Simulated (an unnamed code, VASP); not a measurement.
# Si3H2C3 (SiC(111) slab, H on both faces): VASP beside the unnamed code

One calculation is typed for both programs; each brings its own data sets. How far apart do they land? Of the first pair: The structure shown is the start of the unnamed-code relaxation below; VASP solves that cell, so the two are compared at the walk's first step.

Main program and level: unnamed code; plane waves, with VASP 6.6.1 beside it; PBE with D3(BJ).

## Step 1: Set-up

The cell holds 200 atoms: 75 Si, 75 C and 50 H. Cell: a = 15.415 Å, b = 15.415 Å, c = 18.234 Å, α = 90.0°, β = 90.0°, γ = 60.0°. It derives from SiC (zinc-blende). As first built, before any earlier steps moved the atoms or strained the cell (in the runner's words): zinc-blende SiC (a = 4.36 A), (111) slab of 6 atomic planes, 5 x 5 surface cells, H on the broken bonds of both faces; displaced by a Gaussian of 0.02 A. Vacuum lies along c.

## Step 2: unnamed code: relaxation, PBE with D3(BJ)

The unnamed code runs on its PAW soft_1 files.

The two programs are compared at the cell with which this relaxation starts, whose forces are those of its first step.

input.yaml

```yaml
crystal:
  lattice:
    - [15.414927829866738, 0.0, 0.0]
    - [7.707463914933368, 13.349719098168324, 0.0]
    - [0.0, 0.0, 18.233806140750232]
  atoms:
    - { symbol: Si, position: [0.13198537605790042, 0.13219588630288565, 0.36830095891711645] }
    - { symbol: C, position: [0.20097224356449453, 0.0003000825709291629, 0.33601335588625114] }
    - { symbol: Si, position: [0.06336130779954524, 0.0671884397347617, 0.5049380269556214] }
    - { symbol: C, position: [0.13214996694388062, 0.13496281731941656, 0.47264619044743195] }
    - { symbol: Si, position: [0.0025209201847901865, 0.9998670415731326, 0.6448346762676941] }
    - { symbol: C, position: [0.06699093374833416, 0.0664772420331915, 0.6095507980797699] }
    - { symbol: Si, position: [0.13494314780544753, 0.33094690186466924, 0.369647832098529] }
    - { symbol: C, position: [0.20081565234002624, 0.19835187024835813, 0.3339526897791035] }
    - { symbol: Si, position: [0.06638561566106149, 0.2676907163417816, 0.5072042145514868] }
    - { symbol: C, position: [0.1304312712657518, 0.33619093798985167, 0.4721190695339915] }
    - { symbol: Si, position: [0.0003177824321998159, 0.20106110912200098, 0.6452117116737691] }
    - { symbol: C, position: [0.06701112952041297, 0.26641861544673073, 0.6094018213023946] }
    - { symbol: Si, position: [0.13368664404083938, 0.5326869237986458, 0.3689654867795955] }
    - { symbol: C, position: [0.19927281859751084, 0.3994159029627068, 0.33613231258851656] }
    - { symbol: Si, position: [0.06595863081513334, 0.4662866082772824, 0.5076477013817231] }
    - { symbol: C, position: [0.13323877636073206, 0.5347726817677818, 0.4728990947168005] }
    - { symbol: Si, position: [0.9997238383719461, 0.40064560464357873, 0.6447771089104639] }
    - { symbol: C, position: [0.06687635325480311, 0.46846181619843436, 0.6075790837745159] }
    - { symbol: Si, position: [0.1340665481088609, 0.7318385279606613, 0.36670731157344577] }
    - { symbol: C, position: [0.19829318490932366, 0.5994254062980429, 0.33444320664736277] }
    - { symbol: Si, position: [0.06734919619801212, 0.665833713689474, 0.5055094288295674] }
    - { symbol: C, position: [0.1337967969850565, 0.7319529891786453, 0.47236234797846977] }
    - { symbol: Si, position: [0.9991859359547792, 0.5999163895168217, 0.6458419337218421] }
    - { symbol: C, position: [0.0654397824847711, 0.6657403008425706, 0.6092658221759502] }
    - { symbol: Si, position: [0.13289507438665898, 0.9333928792954377, 0.36860069795210587] }
    - { symbol: C, position: [0.19952621200607834, 0.7982678407452171, 0.3348219838451696] }
    - { symbol: Si, position: [0.06875486734702813, 0.8678556122151899, 0.5074038919467201] }
    - { symbol: C, position: [0.1362969184727961, 0.9326043442573216, 0.4731786927955409] }
    - { symbol: Si, position: [0.002844042609904283, 0.7977707196976859, 0.6438436461204541] }
    - { symbol: C, position: [0.06493365749555471, 0.8662265056172763, 0.6103720346022655] }
    - { symbol: Si, position: [0.33465467757472134, 0.13186935784530524, 0.36832419075750517] }
    - { symbol: C, position: [0.4004719169939455, 0.9975045475495171, 0.33350088512770604] }
    - { symbol: Si, position: [0.26650772444304394, 0.06566689610876018, 0.5062512758630071] }
    - { symbol: C, position: [0.3337810486842982, 0.1337789396798261, 0.471185579284543] }
    - { symbol: Si, position: [0.2007774095214684, 0.9982792360089007, 0.6444567522278684] }
    - { symbol: C, position: [0.2643630757353677, 0.06941805098056283, 0.6113760043776671] }
    - { symbol: Si, position: [0.33368556780001707, 0.33298397360642035, 0.3685553602530892] }
    - { symbol: C, position: [0.39980107349455657, 0.19968257648195262, 0.3340118392099094] }
    - { symbol: Si, position: [0.2663519102431853, 0.26737426915911705, 0.5071548501022742] }
    - { symbol: C, position: [0.33553289506599737, 0.3340918372500129, 0.47085899434408274] }
    - { symbol: Si, position: [0.2021700196600406, 0.19824106868037925, 0.6460675911821592] }
    - { symbol: C, position: [0.2689422040631907, 0.2662746479879467, 0.6113411233362022] }
    - { symbol: Si, position: [0.33275999031336545, 0.5306126648944981, 0.3687001702869241] }
    - { symbol: C, position: [0.4015149008299748, 0.39955600614883785, 0.33486336172585573] }
    - { symbol: Si, position: [0.2665469438556157, 0.46678121298016145, 0.5053232372516745] }
    - { symbol: C, position: [0.33616698844383897, 0.5318795101161713, 0.47234924754144686] }
    - { symbol: Si, position: [0.20100149568282222, 0.399946384722351, 0.6456547533392932] }
    - { symbol: C, position: [0.2648732028291127, 0.46894909736889395, 0.6112743488865211] }
    - { symbol: Si, position: [0.33141730679475967, 0.7341543608605948, 0.37111430635188586] }
    - { symbol: C, position: [0.39893594900857143, 0.5989176065406873, 0.33309143085977383] }
    - { symbol: Si, position: [0.2651085131641022, 0.6676336892144744, 0.505515639198764] }
[... 46 lines left out ...]
    - { symbol: Si, position: [0.7313230191686274, 0.33554736409546293, 0.36952644784639493] }
    - { symbol: C, position: [0.8006353031141179, 0.20139350393487324, 0.3324197534621332] }
    - { symbol: Si, position: [0.6684614245932229, 0.2664057198099397, 0.5069303487533618] }
    - { symbol: C, position: [0.7350764189269527, 0.33219668380656625, 0.47069631520878313] }
    - { symbol: Si, position: [0.601854022369583, 0.20074376541130787, 0.6449898325603778] }
    - { symbol: C, position: [0.6660597908778, 0.2688432317934478, 0.6112759372479015] }
    - { symbol: Si, position: [0.7346777693121694, 0.5333020085797131, 0.3682441795680787] }
    - { symbol: C, position: [0.7973532389423758, 0.4016535258804704, 0.33396954793611705] }
    - { symbol: Si, position: [0.6679333191435928, 0.46456290217774276, 0.5076287564757426] }
    - { symbol: C, position: [0.7351044228128234, 0.5328122898830459, 0.472470341682393] }
    - { symbol: Si, position: [0.5989289414294402, 0.3997225084472396, 0.6449347875886047] }
    - { symbol: C, position: [0.6667336169794005, 0.46636112047264994, 0.6088839500669887] }
    - { symbol: Si, position: [0.7330446006665491, 0.732156591893376, 0.36936984005444695] }
    - { symbol: C, position: [0.8010731387807993, 0.601064650094046, 0.33351572623523124] }
    - { symbol: Si, position: [0.667115480678505, 0.6646330953181305, 0.5077862522438228] }
    - { symbol: C, position: [0.735206568236039, 0.73373002757761, 0.4718470798634654] }
    - { symbol: Si, position: [0.5989187896831231, 0.6008798821431034, 0.643976273155102] }
    - { symbol: C, position: [0.6685380350305513, 0.6666320902830788, 0.609130043330756] }
    - { symbol: Si, position: [0.7335566754926286, 0.9319997541109808, 0.3701434841760242] }
    - { symbol: C, position: [0.7986300863593144, 0.8011576948632972, 0.33366624838324355] }
    - { symbol: Si, position: [0.6670400892061665, 0.8660188985002442, 0.5069811134910849] }
    - { symbol: C, position: [0.7334910534729053, 0.9345308321272627, 0.47206640219609936] }
    - { symbol: Si, position: [0.5990028130080023, 0.801915251840207, 0.644568489006043] }
    - { symbol: C, position: [0.6672284323561638, 0.8671746134697135, 0.6094039433208772] }
    - { symbol: Si, position: [0.9329993365438931, 0.1350463166477229, 0.368799687954452] }
    - { symbol: C, position: [0.0011464486810271936, 0.0006885066421052152, 0.33347651404583734] }
    - { symbol: Si, position: [0.86597541239892, 0.06907229120481675, 0.5072388471098219] }
    - { symbol: C, position: [0.933184539766457, 0.13522799794795928, 0.47033659697471014] }
    - { symbol: Si, position: [0.796719328702016, 0.0011051250724988437, 0.6438478257879766] }
    - { symbol: C, position: [0.866540016707204, 0.06569133744535523, 0.6105259917323008] }
    - { symbol: Si, position: [0.9328654074662474, 0.33591109816064463, 0.36686237682448747] }
    - { symbol: C, position: [0.002221716222867283, 0.19928753112993053, 0.3314767627570272] }
    - { symbol: Si, position: [0.8672420897570664, 0.2650709102650562, 0.506659879237687] }
    - { symbol: C, position: [0.9323554394102908, 0.3336255536712403, 0.47136606272960546] }
    - { symbol: Si, position: [0.8003715954080028, 0.2016453183684956, 0.6451213011341775] }
    - { symbol: C, position: [0.8677768973974989, 0.2660285208747409, 0.6115694305893581] }
    - { symbol: Si, position: [0.9351273311629704, 0.5332493704660667, 0.3674196814930493] }
    - { symbol: C, position: [0.9967281008488252, 0.4018349634028705, 0.33188608378606027] }
    - { symbol: Si, position: [0.8683016419870014, 0.4670350265126, 0.5052277429289018] }
    - { symbol: C, position: [0.9319745688945661, 0.5348758474896315, 0.4732508892056976] }
    - { symbol: Si, position: [0.8012434912293869, 0.39681348992222476, 0.6456882493566136] }
    - { symbol: C, position: [0.8660120662054749, 0.46893881828126427, 0.6107793641040218] }
    - { symbol: Si, position: [0.935000285356362, 0.7326665971819855, 0.36998845993830737] }
    - { symbol: C, position: [0.0010338115988771282, 0.5994288341530803, 0.3327259201894244] }
    - { symbol: Si, position: [0.8659844888069979, 0.667275327534038, 0.5069909809883895] }
    - { symbol: C, position: [0.9329887883140726, 0.7355633352337916, 0.47461009569837803] }
    - { symbol: Si, position: [0.8000961318396511, 0.5989690532499892, 0.6440904764733509] }
    - { symbol: C, position: [0.8675621449442308, 0.6662996347114887, 0.6097111968092149] }
    - { symbol: Si, position: [0.9304428406262089, 0.9368534800875276, 0.37000468357321153] }
    - { symbol: C, position: [7.723557125635827e-05, 0.7970934200283123, 0.335314976840223] }
    - { symbol: Si, position: [0.8684529461623144, 0.865006099062292, 0.5081784358422746] }
    - { symbol: C, position: [0.9329932145841714, 0.9339744894343279, 0.47076818655825053] }
    - { symbol: Si, position: [0.8010910707567342, 0.8004366104331804, 0.6455755964270601] }
    - { symbol: C, position: [0.8663335891879426, 0.8643616588357391, 0.6123218725759025] }
    - { symbol: H, position: [0.2003934197377327, 0.0012720431651701337, 0.27357028885230417] }
    - { symbol: H, position: [0.002364143123168805, 0.9989812457188365, 0.7246659994833513] }
    - { symbol: H, position: [0.1975342881011949, 0.20211837874642655, 0.2744722743326492] }
    - { symbol: H, position: [0.9979078891547342, 0.20006243738772048, 0.7255058200271349] }
    - { symbol: H, position: [0.2005461699755386, 0.4008428407427395, 0.27354054961780605] }
    - { symbol: H, position: [0.0021596821520198013, 0.4002155201025035, 0.7254486422687827] }
    - { symbol: H, position: [0.2007518234640275, 0.6013014019125518, 0.2727364688395294] }
    - { symbol: H, position: [0.0012791131614579311, 0.5965165853887929, 0.7258594358861588] }
    - { symbol: H, position: [0.19824873198696105, 0.8015803292082895, 0.2735942543303488] }
    - { symbol: H, position: [0.9989891979694722, 0.8026759493724864, 0.7266361912864412] }
    - { symbol: H, position: [0.3993004664493797, 5.444151061470799e-05, 0.2732593800761464] }
    - { symbol: H, position: [0.20009283635184666, 0.9985200020909951, 0.7265234175989964] }
    - { symbol: H, position: [0.40217138811550346, 0.1984585765621558, 0.27417257632354514] }
    - { symbol: H, position: [0.19972244767662145, 0.20187040242236184, 0.7250838489086351] }
    - { symbol: H, position: [0.39931304418232394, 0.40044945238267043, 0.2750441602425215] }
    - { symbol: H, position: [0.20219797572289516, 0.3979657413143069, 0.7248486693569354] }
    - { symbol: H, position: [0.39875546703158815, 0.5991727918730152, 0.2742253111794289] }
    - { symbol: H, position: [0.20097530440995037, 0.6010526345700404, 0.7258776835784911] }
    - { symbol: H, position: [0.40073589216575517, 0.7989139592518787, 0.2732800062894113] }
    - { symbol: H, position: [0.19779509336220483, 0.7978654836249827, 0.7261366344263741] }
    - { symbol: H, position: [0.5980847057066871, 0.0033942034980511, 0.27319881918329175] }
    - { symbol: H, position: [0.3978107708314205, 0.9994200126485213, 0.7264907098169974] }
    - { symbol: H, position: [0.5992049933448319, 0.20224335708786423, 0.2735312145346947] }
    - { symbol: H, position: [0.40080232322529286, 0.20006851730565392, 0.7241718835349734] }
    - { symbol: H, position: [0.5990078819095436, 0.3979743932379729, 0.2739993543990267] }
    - { symbol: H, position: [0.40043643222886827, 0.3998358065422382, 0.7243579607368194] }
    - { symbol: H, position: [0.5979406586671795, 0.6014632272972364, 0.2736248378787638] }
    - { symbol: H, position: [0.3992859247557522, 0.5985554882708739, 0.725053836098865] }
    - { symbol: H, position: [0.5983505470040922, 0.7998329713024975, 0.27494870164893703] }
    - { symbol: H, position: [0.403042093921591, 0.7977166862253744, 0.7257946725816726] }
    - { symbol: H, position: [0.8005583506267825, 0.9989464152879558, 0.2746679066424508] }
    - { symbol: H, position: [0.5992952790974234, 0.0026485380301523196, 0.7266280091964898] }
    - { symbol: H, position: [0.800395535624882, 0.20176018721033517, 0.27268400825242795] }
    - { symbol: H, position: [0.5987346200700925, 0.19896801103512, 0.725439305227002] }
    - { symbol: H, position: [0.7983316373717958, 0.4007045667836614, 0.2712243288930597] }
    - { symbol: H, position: [0.6018445820216891, 0.3996769724245546, 0.7250953885615207] }
    - { symbol: H, position: [0.7999656084437526, 0.6007231087613919, 0.27260049798916686] }
    - { symbol: H, position: [0.5987106445066172, 0.6009744099415116, 0.7247539507806249] }
    - { symbol: H, position: [0.8005623700048957, 0.7997544327618216, 0.2731961800078659] }
    - { symbol: H, position: [0.5997063855778119, 0.7988573791883433, 0.7260467349450815] }
    - { symbol: H, position: [0.9995259725644634, 0.999699415019307, 0.27484151229590426] }
    - { symbol: H, position: [0.798010389397207, 0.9998953709829728, 0.7251918984201652] }
    - { symbol: H, position: [0.0001412544592224359, 0.20114569904990348, 0.2727609135706009] }
    - { symbol: H, position: [0.7985740753477898, 0.20283289210910838, 0.7272070768349744] }
    - { symbol: H, position: [0.9994386148570739, 0.3985199387311709, 0.27421274860893097] }
    - { symbol: H, position: [0.8036425287828363, 0.3995868263456999, 0.7259564473414599] }
    - { symbol: H, position: [0.0005033464005963588, 0.5991570576716826, 0.2735023295493228] }
    - { symbol: H, position: [0.7979008768808438, 0.6007598677624006, 0.7241243694272295] }
    - { symbol: H, position: [0.9994756065497136, 0.7988049261879353, 0.27398368803541456] }
    - { symbol: H, position: [0.799845393014473, 0.7994945239922653, 0.7242281757043125] }
kpoints:
  mp_grid:
    grid: [1, 1, 1]
hamiltonian:
  xc: pbe
  dispersion: d3bj
  pseudopotentials:
    kind: paw
    xc_functional: pbe
    paw:
      folder: "./paw"
scf:
  occupations:
    method: fixed
relax:
  f_tol: 0.05
  max_steps: 60
output:
  forces: true
```

The run is started by

```
> python series.py
```

This run, without the script's others, took 71 s on 8 threads of Arm Neoverse V2, shared host.

## Step 3: VASP: single point, PBE with D3(BJ), start cell, pair 1

The same cell, functional and mesh now go to VASP, with its own data sets.

Lines of VASP's logs that name or quote its potential files are left out.

INCAR

```
SYSTEM = Si3H2C3
PREC = Accurate
ENCUT = 520
EDIFF = 1E-06
NELM = 120
ISMEAR = 0
SIGMA = 0.01
LREAL = Auto
ALGO = Normal
GGA = PE
IVDW = 12
NBANDS = 465
LORBIT = 11
LWAVE = .FALSE.
LCHARG = .FALSE.
ISIF = 2
LASPH = .TRUE.
GGA_COMPAT = .FALSE.
EFERMI = MIDGAP
```

POSCAR

```
Si3H2C3
1.0
   15.4149280000      0.0000000000      0.0000000000
    7.7074640000     13.3497190000      0.0000000000
    0.0000000000      0.0000000000     18.2338060000
Si C H
75 75 50
Direct
    0.1319819480      0.1321975391      0.3682994104
    0.0633654944      0.0671849348      0.5049357221
    0.0025226326      0.9998637425      0.6448352034
    0.1349449354      0.3309432955      0.3696485528
    0.0663824729      0.2676910278      0.5072062300
    0.0003200867      0.2010604118      0.6452136213
    0.1336851324      0.5326853696      0.3689630130
    0.0659561938      0.4662869683      0.5076504598
    0.9997219597      0.4006451372      0.6447748759
    0.1340650593      0.7318356289      0.3667089581
    0.0673507244      0.6658342397      0.5055115756
    0.9991856475      0.5999152492      0.6458443180
    0.1328988912      0.9333904332      0.3686010480
    0.0687548199      0.8678534732      0.5074036655
    0.0028426678      0.7977696010      0.6438425417
    0.3346582331      0.1318679442      0.3683268320
    0.2665075532      0.0656643035      0.5062519586
    0.2007810887      0.9982756940      0.6444567854
    0.3336870945      0.3329807916      0.3685571734
    0.2663525844      0.2673764144      0.5071568711
    0.2021704211      0.1982438731      0.6460691750
    0.3327579145      0.5306104196      0.3686997657
    0.2665467829      0.4667813607      0.5053251088
    0.2010007044      0.3999484933      0.6456523668
    0.3314128602      0.7341577752      0.3711128658
    0.2651099091      0.6676320303      0.5055170599
    0.2014996580      0.5997429609      0.6444293638
    0.3320385140      0.9327387341      0.3681458495
    0.2672080894      0.8664077499      0.5083853585
    0.1975359626      0.7987059503      0.6449887643
[... 164 atom lines left out ...]
    0.9994427983      0.3985177516      0.2742104419
    0.8036419416      0.3995889352      0.7259537586
    0.0004999084      0.5991586789      0.2735029648
    0.7978986834      0.6007617089      0.7241219963
    0.9994760979      0.7988033306      0.2739855848
    0.7998441811      0.7994924837      0.7242261983
```

KPOINTS

```
Automatic mesh
0
Gamma
1 1 1
0 0 0
```

Potentials, in the order of the species: Si, C and H (PBE family, release 64).

The run is started by

```
> export OMP_NUM_THREADS=3
> mpirun -np 1 vasp_gam
```

The log of the run:

```text
[banner, memory and clock lines left out]
running    1 mpi-ranks, on    1 nodes
[...]
Offloading initialized ...    1 GPUs detected
[...]
LDA part: xc-table for (Slater+PW92), standard interpolation
 POSCAR, INCAR and KPOINTS ok, starting setup
[...]
entering main loop
       N       E                     dE             d eps       ncg     rms          rms(c)
DAV:   1     0.523464078264E+04    0.52346E+04   -0.29351E+05   946   0.123E+03
DAV:   2    -0.674322428623E+03   -0.59090E+04   -0.56030E+04  1347   0.268E+02
DAV:   3    -0.141515618973E+04   -0.74083E+03   -0.73246E+03  1180   0.963E+01
DAV:   4    -0.145872912496E+04   -0.43573E+02   -0.43469E+02  1308   0.256E+01
[...]
DAV:  26    -0.129652173082E+04   -0.47540E-05   -0.60761E-07   764   0.659E-04    0.564E-04
DAV:  27    -0.129652173255E+04   -0.17377E-05   -0.92756E-08   756   0.515E-04    0.365E-04
DAV:  28    -0.129652173324E+04   -0.68391E-06   -0.98158E-08   732   0.325E-04
   1 F= -.13336856E+04 E0= -.13336856E+04  d E =0.000000E+00
```

[end of part 1 of 2]

[Lines on the potential files, build, host, timing and source positions are cut from VASP's logs without a mark.]

[Logs are printed without paths, hosts, clocks, repeated set-up lines and the standing remarks that a program may print on its own settings, such as how far it seeks lower states.]

[Hosts, paths, dates, database ids (printed as entryN), source tags and the programs' standing remarks are cut or masked in the printed files.]

[VASP runs that did not converge can be left out without a line of their own.]
